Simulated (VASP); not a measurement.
A periodic (001) film of InP (zinc blende) under uniaxial in-plane strain, normal axis and ions relaxed with PBEsol. Gaps from mBJ with SOC in VASP (PAW), over mesh and path in the film cell's folded zone.

The strain is along one in-plane edge of the film cell, which is a face diagonal of the cubic cell. The other in-plane edge is held at its unstrained length.

| strain (%) | gap (eV) |
|---|---|
| -1 | 1.590 |
| +1 | 1.520 |

### Question
Take the line through the two rows and predict the gap at +2 %.

### Answer
The slope is -0.035 eV per cent, which gives 1.555 + (-0.035)(+2) = 1.49 eV. The run gave 1.46 eV, -0.03 eV from the line.

The compound is InP in the zinc blende structure.
